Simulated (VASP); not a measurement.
**KAlS3: single point with r2SCAN**

The system is KAlS3.

```
K Al S
1.0
     4.73632    0.00000    0.00000
     0.00000    4.73632    0.00000
     0.00000    0.00000    4.73632
K Al S
1 1 3
Direct
  0.00000 0.00000 0.00000
  0.50000 0.50000 0.50000
  0.50000 0.50000 0.00000
  0.00000 0.50000 0.50000
  0.50000 0.00000 0.50000
```

```yaml
Program: VASP 6.6.1
Task: single point
Functional: r2SCAN
Potentials_or_basis: VASP PAW PBE potentials, release 64 (K_sv, Al, S)
Cutoff: 520 eV
k_mesh: 6 × 6 × 6
Occupations: fermi-dirac, width 0.05 eV
Spin: no spin polarisation
Dipole_correction: no
Further_INCAR_settings: ALGO = Normal; EDIFF = 1e-06; NBANDS = 23
```

| Item | Value |
| --- | --- |
| Pressure | -0.2 GPa |
| Band gap on the k mesh | zero (band 15 reaches 3.68 eV, above the bottom of band 16 at 2.44 eV) |

Levels at points of the mesh, in eV from the Fermi level:
```
           k point  band 13  band 14  band 15  band 16  band 17  band 18
(0.00, 0.00, 0.00)    -0.50     0.07     0.07     0.07     1.07     5.94
(0.50, 0.00, 0.00)    -1.36    -1.11    -0.27    -0.27     4.44     6.22
(0.50, 0.50, 0.00)    -1.28    -1.28    -1.00     0.89     6.21     6.21
(0.50, 0.50, 0.50)    -0.96     0.95     0.95     0.95     5.50     5.50
```

Run time: 2.1 min on 1 thread of Intel(R) Xeon(R) Platinum 8259CL CPU @ 2.50GHz (Skylake/Cascade Lake), on a shared host, peak memory 0.23 GiB.

Caveat: the PAW data sets were made with another functional, which shifts forces and pressure a little.
